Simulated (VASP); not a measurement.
Calculation: r2SCAN meta-GGA, VASP's PBE PAW potentials (set 64) (plane waves; VASP 6.6.1).

The input files of a VASP run:

### KPOINTS
```
Automatic mesh
0
Gamma
5 5 5
0 0 0
```

### INCAR
```
! general
SYSTEM =NaNbO3
PREC   =Accurate
ENCUT  =520
LREAL  =F
LASPH  =T   ! aspherical one-centre terms

! electronic loop
EDIFF  =1E-6   ! SCF stop (eV)
NELM   =100
ALGO   =Normal
LMAXMIX=4   ! l cut-off of mixed one-centre charges
LMIXTAU=T

! smearing
ISMEAR =0
SIGMA  =0.05   ! width (eV)

! functional
METAGGA=R2SCAN

! ions
IBRION =2   ! conjugate gradients
NSW    =60   ! most ionic steps
ISIF   =3
EDIFFG =-0.02

! output
LWAVE  =F
LCHARG =F
```

### POSCAR
```
NaNbO3
3.9437030
  1.0000000826   0.0000000000   0.0000000000
  0.0000000000   1.0000000826   0.0000000000
  0.0000000000   0.0000000000   1.0000000826
Na Nb O
1 1 3
Cartesian
  0.0000000000   0.0000000000   0.0000000000
  0.5000000413   0.5000000413   0.5000000413
  0.5000000413   0.5000000413   0.0000000000
  0.0000000000   0.5000000413   0.5000000413
  0.5000000413   0.0000000000   0.5000000413
```

POTCAR, in this order: Na_pv Nb_sv O (PBE.64 set). Program: vasp_std.

The resulting files:

File OSZICAR:
```
       N       E                     dE             d eps       ncg     rms          rms(c)
DAV:   1     0.444391887273E+03    0.44439E+03   -0.21521E+04   476   0.191E+03
DAV:   2    -0.317234000929E+02   -0.47612E+03   -0.46508E+03   558   0.627E+02
DAV:   3    -0.788091673082E+02   -0.47086E+02   -0.46848E+02   753   0.178E+02
DAV:   4    -0.813146003669E+02   -0.25054E+01   -0.25014E+01   699   0.364E+01
DAV:   5    -0.813787860401E+02   -0.64186E-01   -0.64180E-01   748   0.435E+00    0.196E+01
DAV:   6    -0.616556010919E+02    0.19723E+02   -0.30737E+01   694   0.547E+01    0.459E+00
DAV:   7    -0.591351728060E+02    0.25204E+01   -0.16505E+00   495   0.116E+01    0.271E+00
DAV:   8    -0.637108901198E+02   -0.45757E+01   -0.13186E+00   498   0.104E+01    0.103E+00
DAV:   9    -0.597880260927E+02    0.39229E+01   -0.68218E-01   502   0.761E+00    0.353E-01
DAV:  10    -0.599901673832E+02   -0.20214E+00   -0.12243E-01   518   0.310E+00    0.356E-01
DAV:  11    -0.599206461032E+02    0.69521E-01   -0.15823E-02   606   0.139E+00    0.195E-01
DAV:  12    -0.600118728109E+02   -0.91227E-01   -0.44068E-02   530   0.230E+00    0.921E-02
DAV:  13    -0.600119244489E+02   -0.51638E-04   -0.22227E-03   565   0.458E-01    0.624E-02
DAV:  14    -0.600119125176E+02    0.11931E-04   -0.15366E-04   817   0.104E-01    0.533E-02
DAV:  15    -0.600128120669E+02   -0.89955E-03   -0.32242E-04   558   0.157E-01    0.325E-02
DAV:  16    -0.600149873245E+02   -0.21753E-02   -0.93470E-04   502   0.348E-01    0.215E-02
DAV:  17    -0.600149937259E+02   -0.64014E-05   -0.33713E-05   653   0.502E-02    0.161E-02
DAV:  18    -0.600149945226E+02   -0.79671E-06   -0.29782E-06   619   0.149E-02
   1 F= -.60014995E+02 E0= -.60014995E+02  d E =-.600150E+02
       N       E                     dE             d eps       ncg     rms          rms(c)
DAV:   1    -0.600188417819E+02   -0.38481E-02   -0.13911E-01   609   0.453E+00    0.496E-01
DAV:   2    -0.600157507006E+02    0.30911E-02   -0.12242E-02   623   0.910E-01    0.207E-01
DAV:   3    -0.600149954286E+02    0.75527E-03   -0.19742E-03   811   0.467E-01    0.673E-02
DAV:   4    -0.600149455850E+02    0.49844E-04   -0.34912E-04   734   0.157E-01    0.439E-02
DAV:   5    -0.600149407274E+02    0.48575E-05   -0.13758E-04   737   0.843E-02    0.237E-02
DAV:   6    -0.600147927382E+02    0.14799E-03   -0.22210E-04   594   0.161E-01    0.316E-02
DAV:   7    -0.600149671407E+02   -0.17440E-03   -0.10235E-04   707   0.101E-01    0.438E-03
DAV:   8    -0.600149687410E+02   -0.16003E-05   -0.96443E-06   716   0.249E-02    0.285E-03
DAV:   9    -0.600149697144E+02   -0.97340E-06   -0.56841E-07   349   0.788E-03
   2 F= -.60014970E+02 E0= -.60014970E+02  d E =0.248082E-04
       N       E                     dE             d eps       ncg     rms          rms(c)
DAV:   1    -0.600161789632E+02   -0.12102E-02   -0.37253E-02   616   0.234E+00    0.254E-01
DAV:   2    -0.600153527757E+02    0.82619E-03   -0.32326E-03   609   0.473E-01    0.106E-01
DAV:   3    -0.600151469948E+02    0.20578E-03   -0.54385E-04   812   0.244E-01    0.350E-02
DAV:   4    -0.600151407673E+02    0.62275E-05   -0.84749E-05   750   0.793E-02    0.237E-02
DAV:   5    -0.600151424482E+02   -0.16809E-05   -0.38851E-05   759   0.453E-02    0.121E-02
DAV:   6    -0.600151185741E+02    0.23874E-04   -0.52312E-05   586   0.767E-02    0.154E-02
DAV:   7    -0.600151556355E+02   -0.37061E-04   -0.22522E-05   730   0.465E-02    0.197E-03
DAV:   8    -0.600151560475E+02   -0.41200E-06   -0.21634E-06   517   0.119E-02
   3 F= -.60015156E+02 E0= -.60015156E+02  d E =-.161525E-03
```

### OUTCAR
```
------------------------ aborting loop because EDIFF is reached ----------------------------------------
  FORCE on cell =-STRESS in cart. coord.  units (eV):
  Direction    XX          YY          ZZ          XY          YZ          ZX
  --------------------------------------------------------------------------------------
  Total       -0.0006025     -0.0006025     -0.0006025      0.0000000     -0.0000000     -0.0000000
  in kB       -0.0157062     -0.0157062     -0.0157062      0.0000000     -0.0000000     -0.0000000
  external PRESSURE =      -0.0157062 kB  Pullay stress =       0.0000000 kB
  volume of cell :       61.46
      direct lattice vectors                 reciprocal lattice vectors
     3.946395280  0.000000000 -0.000000000     0.253395803  0.000000000  0.000000000
    -0.000000000  3.946395280 -0.000000000    -0.000000000  0.253395803 -0.000000000
    -0.000000000  0.000000000  3.946395280     0.000000000  0.000000000  0.253395803
 POSITION                                       TOTAL-FORCE (eV/Angst)
 -----------------------------------------------------------------------------------
      0.00000      0.00000      0.00000         0.000000     -0.000000      0.000000
      1.97320      1.97320      1.97320        -0.000000      0.000000      0.000000
      1.97320      1.97320     -0.00000         0.000000     -0.000000      0.000000
     -0.00000      1.97320      1.97320        -0.000000      0.000000      0.000000
      1.97320      0.00000      1.97320         0.000000      0.000000      0.000000
 -----------------------------------------------------------------------------------
    total drift:                                0.000000      0.000000     -0.000000
  FREE ENERGIE OF THE ION-ELECTRON SYSTEM (eV)
  ---------------------------------------------------
  free  energy   TOTEN  =       -60.0151560475 eV

  energy  without entropy=      -60.0151560475  energy(sigma->0) =      -60.01515605

 reached required accuracy - stopping structural energy minimisation
```
(Selected blocks of OUTCAR.)

The structure comes from a computed database's NaNbO3 entry (Pm-3m); how it stands against other phases isn't given here. This run relaxes it. Symmetry was kept, so distortions that lower it aren't found. The start is the result of an earlier pass.
